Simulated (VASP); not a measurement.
As (a7): the band gap from VASP (plane waves, PAW) at several levels of theory. Gaps are without spin-orbit coupling. Each level names its cell: its own relaxed one, PBE's, or the starting one. A gap is the smallest over the k-mesh and a band path; hybrids may have named points in place of the path, and GW has the mesh alone.

| level | band gap (eV) |
|---|---|
| LDA (own cell) | 0 (metallic) |
| PBE (own cell) | 0 (metallic) |
| PBEsol (own cell) | 0 (metallic) |
| SCAN (own cell) | 0 (metallic) |
| r2SCAN (own cell) | 0.56 |

The r2SCAN gap belongs to a very different cell: in that relaxation the layers moved far apart, to 28.3 Å³ per atom against 21.7 Å³ with SCAN. It is the gap of widely spaced As layers, not of arsenic at its normal layer spacing, so it doesn't show what r2SCAN gives at the other levels' cells.

The cell of the LDA (own cell) run:

As is modelled in the trigonal space group R-3m, hexagonal axes (No. 166), Pearson symbol hR2. Cell: a = b = 3.767 Å, c = 9.988 Å, α = β = 90.00°, γ = 120.00°. As on 6c is surrounded by 3 As at 2.523 Å and 3 As at 2.988 Å (octahedral). (Neighbours: up to the widest gap in distance over summed covalent radii, below 1.35, at either atom.)
(The calculation used a cell of 2 atoms; values per cell refer to that cell.)

Only levels that ran to the end are used. Left out are those held back, those with too coarse a band path, GW runs whose mesh misses a band edge, hybrids' fits of cells that aren't cubic and levels without matching references; a question may draw on a part of the rest.

The compound is As in the a7 structure.
